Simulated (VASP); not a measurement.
Given:

```yaml
crystal:
  lattice:
    - [0.00000, 3.24450, 3.24450]
    - [3.24450, 0.00000, 3.24450]
    - [3.24450, 3.24450, 0.00000]
  atoms:
    - { symbol: Sn, position: [0.00000, 0.00000, 0.00000] }
    - { symbol: Sn, position: [0.25000, 0.25000, 0.25000] }
```

Method: PW91 GGA, VASP's PBE PAW potentials (set 64) (plane waves; VASP 6.6.1). Settings: 400 eV cut-off, 6×6×6 Γ-centred mesh, Gaussian smearing of 0.050 eV, potentials Sn_d.

Unless said otherwise, spin-orbit coupling is left out, though it shifts the bands of the heavy elements here.

**Question.** What does the run give for the energy per atom (σ→0), pressure, band gap (on the k-mesh) with the smallest direct gap where there is one?

**Answer.** 
The band gap (on the k-mesh) comes out as none (metal, semimetal or under 0.01 eV). The energy per atom (σ→0) comes out as -3.838 eV/atom and the pressure is 3.22 GPa.

The absolute energy has meaning only against runs of the same code, potentials and settings.

The compound is Sn in the diamond structure, grey tin, stable below 13 °C. The cell was not relaxed at this level. The run is one of a series of settings (GGA = 91 against the base run), some of them coarse on purpose.
